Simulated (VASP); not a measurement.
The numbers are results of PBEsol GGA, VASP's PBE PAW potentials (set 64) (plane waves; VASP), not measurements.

The input files of a VASP run:

File KPOINTS:
```
Automatic mesh
0
Gamma
7 7 5
0 0 0
```

**INCAR**
```
ALGO=Normal
EDIFF=1E-6
EDIFFG=-0.01
ENCUT=620
GGA=PS
IBRION=2
ISIF=3
ISMEAR=0
LASPH=.TRUE.
LATTICE_CONSTRAINTS=.FALSE. .FALSE. .TRUE.
LCHARG=.FALSE.
LMAXMIX=4
LREAL=.FALSE.
LWAVE=.FALSE.
NELM=100
NSW=30
PREC=Accurate
SIGMA=0.05
SYSTEM=BAs
```

**POSCAR**
```
BAs
1
    3.4482539445     0.0000000000     0.0000000000
    0.0000000000     3.4482539445     0.0000000000
    0.0000000000     0.0000000000     4.7249218273
B As
2 2
Direct
  1.0000000000   0.0000000000   0.0000000000
  0.5000000000   0.5000000000   0.5000000000
  0.5000000000   1.0000000000   0.2500000000
  0.0000000000   0.5000000000   0.7500000000
```

POTCAR, in this order: B As (PBE.64 set). Program: vasp_std.

The run wrote:

File OUTCAR:
```
 ion  position               nearest neighbor table
   1  0.000  0.000  0.000-   3 2.09   4 2.09   4 2.09   3 2.09
   2  0.500  0.500  0.500-   3 2.09   4 2.09   3 2.09   4 2.09
   3  0.500  0.000  0.250-   1 2.09   2 2.09   2 2.09   1 2.09
   4  0.000  0.500  0.750-   1 2.09   2 2.09   1 2.09   2 2.09
  LATTYP: Found a simple tetragonal cell.
 ALAT       =     3.4482539445
 C/A-ratio  =     1.3702360393
 Subroutine PRICEL returns following result:
  LATTYP: Found a body centered tetragonal cell.
 ALAT       =     3.4482539445
 C/A-ratio  =     1.3702360393
 Subroutine GETGRP returns: Found  8 space group operations
The static configuration has the point symmetry D_2d.
The dynamic configuration has the point symmetry D_2d.
 Subroutine INISYM returns: Found  8 space group operations
 Subroutine IBZKPT returns following result:
 Found     30 irreducible k-points:

 Following reciprocal coordinates:
            Coordinates               Weight
  0.000000  0.000000  0.000000      1.000000
  0.142857  0.000000  0.000000      4.000000
  0.285714  0.000000  0.000000      4.000000
  0.428571  0.000000  0.000000      4.000000
  0.142857  0.142857  0.000000      4.000000
  0.285714  0.142857  0.000000      8.000000
  0.428571  0.142857  0.000000      8.000000
  0.285714  0.285714  0.000000      4.000000
  0.428571  0.285714  0.000000      8.000000
  0.428571  0.428571  0.000000      4.000000
  0.000000  0.000000  0.200000      2.000000
  0.142857  0.000000  0.200000      8.000000
  0.285714  0.000000  0.200000      8.000000
  0.428571  0.000000  0.200000      8.000000
  0.142857  0.142857  0.200000      8.000000
  0.285714  0.142857  0.200000     16.000000
  0.428571  0.142857  0.200000     16.000000
  0.285714  0.285714  0.200000      8.000000
  0.428571  0.285714  0.200000     16.000000
...
```

OSZICAR:
```
       N       E                     dE             d eps       ncg     rms          rms(c)
DAV:   1     0.500233588777E+02    0.50023E+02   -0.75414E+03   720   0.133E+03
DAV:   2    -0.220232608399E+02   -0.72047E+02   -0.66254E+02  1008   0.182E+02
DAV:   3    -0.254269079582E+02   -0.34036E+01   -0.33681E+01   944   0.415E+01
DAV:   4    -0.254662227715E+02   -0.39315E-01   -0.39229E-01   908   0.436E+00
DAV:   5    -0.254668832488E+02   -0.66048E-03   -0.66006E-03   920   0.503E-01    0.654E+00
DAV:   6    -0.245007106838E+02    0.96617E+00   -0.18927E+00   864   0.809E+00    0.331E+00
DAV:   7    -0.243811107732E+02    0.11960E+00   -0.31000E-01  1012   0.337E+00    0.122E+00
DAV:   8    -0.243631922570E+02    0.17919E-01   -0.31869E-02   908   0.125E+00    0.154E-01
DAV:   9    -0.243633410813E+02   -0.14882E-03   -0.13550E-03   896   0.285E-01    0.649E-02
DAV:  10    -0.243634648604E+02   -0.12378E-03   -0.36566E-04   916   0.117E-01    0.250E-02
DAV:  11    -0.243634661343E+02   -0.12738E-05   -0.45856E-05   956   0.490E-02    0.128E-02
DAV:  12    -0.243634656338E+02    0.50043E-06   -0.31654E-06   868   0.126E-02
   1 F= -.24363466E+02 E0= -.24363466E+02  d E =-.243635E+02
```

### OUTCAR
```
------------------------ aborting loop because EDIFF is reached ----------------------------------------
  FORCE on cell =-STRESS in cart. coord.  units (eV):
  Direction    XX          YY          ZZ          XY          YZ          ZX
  --------------------------------------------------------------------------------------
  Total       -2.0744403     -2.0744403     -0.0187141      0.0000000     -0.0000000      0.0000000
  in kB      -59.1586720    -59.1586720     -0.5336879      0.0000000     -0.0000000      0.0000000
  external PRESSURE =     -39.6170106 kB  Pullay stress =       0.0000000 kB
  volume of cell :       56.18
      direct lattice vectors                 reciprocal lattice vectors
     3.448253944  0.000000000  0.000000000     0.290001843  0.000000000  0.000000000
     0.000000000  3.448253944  0.000000000     0.000000000  0.290001843  0.000000000
     0.000000000  0.000000000  4.724921827     0.000000000  0.000000000  0.211643713
  FREE ENERGIE OF THE ION-ELECTRON SYSTEM (eV)
  ---------------------------------------------------
  free  energy   TOTEN  =       -24.3634656338 eV

  energy  without entropy=      -24.3634656338  energy(sigma->0) =      -24.36346563

 reached required accuracy - stopping structural energy minimisation
```
(Selected blocks of OUTCAR.)

The compound is BAs in the zinc blende structure. This cell is a film held at an in-plane strain of +2 % and +2 %.
